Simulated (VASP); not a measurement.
These are optB86b-vdW, VASP's PBE PAW potentials (set 64) (plane waves; VASP) values and carry that method's errors.

Input for VASP

File POSCAR:
```
K2S
1.0
  0.0000000000   3.6851217586   3.6851217586
  3.6851217586   0.0000000000   3.6851217586
  3.6851217586   3.6851217586   0.0000000000
K S
2 1
direct
  0.2500000000   0.2500000000   0.2500000000
  0.7500000000   0.7500000000   0.7500000000
  1.0000000000   0.0000000000   0.0000000000
```

File KPOINTS:
```
Automatic mesh
0
Gamma
5 5 5
0 0 0
```

### INCAR
```
# general
SYSTEM   = K2S
PREC     = Accurate
ENCUT    = 520   # plane-wave cut-off (eV)
LREAL    = F
LASPH    = T   # aspherical one-centre terms

# electronic loop
EDIFF    = 1E-6   # SCF stop (eV)
NELM     = 100
ALGO     = Normal   # blocked Davidson

# smearing
ISMEAR   = 0   # Gaussian
SIGMA    = 0.05   # width (eV)

# functional
GGA      = MK
LUSE_VDW = T
AGGAC    = 0.0
PARAM1   = 0.1234
PARAM2   = 1.0

# ions
IBRION   = 2
NSW      = 60   # most ionic steps
ISIF     = 3   # ions, shape and volume
EDIFFG   = -0.02

# output
LWAVE    = F
LCHARG   = F
```

POTCAR, in this order: K_sv S (PBE.64 set). Program: vasp_std.

Output

File OUTCAR:
```
 ion  position               nearest neighbor table
   1  0.250  0.250  0.250-   3 3.19   3 3.19   3 3.19   3 3.19   2 3.69   2 3.69   2 3.69   2 3.69
                             2 3.69   2 3.69
   2  0.750  0.750  0.750-   3 3.19   3 3.19   3 3.19   3 3.19   1 3.69   1 3.69   1 3.69   1 3.69
                             1 3.69   1 3.69
   3  0.000  0.000  0.000-   1 3.19   2 3.19   2 3.19   2 3.19   2 3.19   1 3.19   1 3.19   1 3.19
  LATTYP: Found a face centered cubic cell.
 ALAT       =     7.3702435172
 Subroutine PRICEL returns:
 Original cell was already a primitive cell.
 Subroutine GETGRP returns: Found 48 space group operations
The static configuration has the point symmetry O_h .
The dynamic configuration has the point symmetry O_h .
 Subroutine INISYM returns: Found 48 space group operations
 Subroutine IBZKPT returns following result:
 Found     10 irreducible k-points:

 Following reciprocal coordinates:
            Coordinates               Weight
  0.000000  0.000000  0.000000      1.000000
  0.200000  0.000000  0.000000      8.000000
  0.400000  0.000000  0.000000      8.000000
  0.200000  0.200000  0.000000      6.000000
  0.400000  0.200000  0.000000     24.000000
 -0.400000  0.200000  0.000000     24.000000
...
```

### OSZICAR
```
       N       E                     dE             d eps       ncg     rms          rms(c)
DAV:   1     0.164103816768E+03    0.16410E+03   -0.11346E+04   320   0.130E+03
DAV:   2     0.700857073200E+01   -0.15710E+03   -0.15391E+03   360   0.343E+02
DAV:   3    -0.487601385711E+01   -0.11885E+02   -0.11862E+02   600   0.748E+01
DAV:   4    -0.513371700579E+01   -0.25770E+00   -0.25764E+00   440   0.106E+01
DAV:   5    -0.514780747993E+01   -0.14090E-01   -0.14090E-01   536   0.148E+00    0.549E+00
DAV:   6    -0.377815391441E+01    0.13697E+01   -0.42246E+00   368   0.884E+00    0.494E+00
DAV:   7    -0.369930758770E+01    0.78846E-01   -0.10851E+00   400   0.388E+00    0.392E+00
DAV:   8    -0.371151113225E+01   -0.12204E-01   -0.23057E-01   360   0.216E+00    0.534E-01
DAV:   9    -0.370432578300E+01    0.71853E-02   -0.67318E-02   408   0.906E-01    0.485E-01
DAV:  10    -0.370787581201E+01   -0.35500E-02   -0.55223E-03   344   0.377E-01    0.934E-02
DAV:  11    -0.370797558807E+01   -0.99776E-04   -0.16304E-03   424   0.146E-01    0.381E-02
DAV:  12    -0.370813313270E+01   -0.15754E-03   -0.62495E-04   368   0.876E-02    0.576E-02
DAV:  13    -0.370812701580E+01    0.61169E-05   -0.81847E-05   408   0.307E-02    0.132E-02
DAV:  14    -0.370812680322E+01    0.21258E-06   -0.69187E-06   304   0.102E-02
   1 F= -.37081268E+01 E0= -.37081268E+01  d E =-.370813E+01
```

File OUTCAR:
```
------------------------ aborting loop because EDIFF is reached ----------------------------------------
  FORCE on cell =-STRESS in cart. coord.  units (eV):
  Direction    XX          YY          ZZ          XY          YZ          ZX
  --------------------------------------------------------------------------------------
  Total       -0.0367571     -0.0367571     -0.0367571      0.0000000     -0.0000000      0.0000000
  in kB       -0.5883911     -0.5883911     -0.5883911      0.0000000     -0.0000000      0.0000000
  external PRESSURE =      -0.5883911 kB  Pullay stress =       0.0000000 kB
  volume of cell :      100.09
      direct lattice vectors                 reciprocal lattice vectors
     0.000000000  3.685121759  3.685121759    -0.135680727  0.135680727  0.135680727
     3.685121759  0.000000000  3.685121759     0.135680727 -0.135680727  0.135680727
     3.685121759  3.685121759  0.000000000     0.135680727  0.135680727 -0.135680727
  FREE ENERGIE OF THE ION-ELECTRON SYSTEM (eV)
  ---------------------------------------------------
  free  energy   TOTEN  =        -3.7081268032 eV

  energy  without entropy=       -3.7081268032  energy(sigma->0) =       -3.70812680

 reached required accuracy - stopping structural energy minimisation
```
(Selected blocks of OUTCAR.)

The compound is K2S in the antifluorite structure. It was relaxed first. The start is the result of an earlier pass.
